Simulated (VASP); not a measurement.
Given:

```yaml
crystal:
  lattice:
    - [3.89326, 0.00000, 0.00000]
    - [0.00000, 3.89326, 0.00000]
    - [0.00000, 0.00000, 3.89326]
  atoms:
    - { symbol: Tl, position: [0.00000, 0.00000, 0.98074] }
    - { symbol: Cl, position: [0.50000, 0.50000, 0.50000] }
```

Calculation: PBE GGA, VASP's PBE PAW potentials (set 64) (plane waves; VASP). Numerical set-up: 480 eV cut-off, 6×6×6 Γ-centred mesh, Gaussian smearing of 0.050 eV, potentials Tl_d Cl.

Q: Predict the energy per atom (σ→0).

A: 
```yaml
energy per atom (σ→0): -3.008 eV/atom
```

Total energies compare only between runs with the same potentials, cut-off and functional.

The compound is TlCl in the CsCl type structure. This cell was strained or had an atom moved on purpose.
